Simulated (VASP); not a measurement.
```xyz
4
Lattice="4.4017 2.2738 2.2738 2.2738 4.4017 2.2738 2.2738 2.2738 4.4017" Properties=species:S:1:pos:R:3 pbc="T T T"
Fe     0.0000     0.0000     0.0000
Fe     4.4747     4.4747     4.4747
O      2.2373     2.2373     2.2373
O      6.7120     6.7120     6.7120
```
Starting moments (μB, in the order of the record's atoms Fe Fe O O): 3.8 -3.8 0.0 0.0.

These are PBE GGA + U (Dudarev), VASP's PBE PAW potentials (set 64) (plane waves; VASP) values and carry that method's errors. Numerical set-up: 520 eV cut-off, 13×13×13 Γ-centred mesh, tetrahedra with Blöchl corrections, potentials Fe O, U − J: Fe 5.30 eV.

Question: What does the run give for the cell moment, energy per atom (σ→0), band gap (on the k-mesh) with the smallest direct gap where there is one?

Answer: 
```
Property                                                    Result
------------------------  ----------------------------------------
band gap (on the k-mesh)  none (metal, semimetal or under 0.01 eV)
cell moment                                                0.00 μB
energy per atom (σ→0)                               -6247 meV/atom
```

Question: Give the moment on each site (PAW-sphere projection).

Answer: 
```csv
site,moment (μB)
Fe1,3.78
Fe2,-3.78
O3,0.00
O4,0.00
```

Only differences to runs with the same potentials and settings are physical.

The compound is FeO in the rock salt, AFM-II order structure. It was relaxed first. A gapless solution with U can be a metastable orbital state.
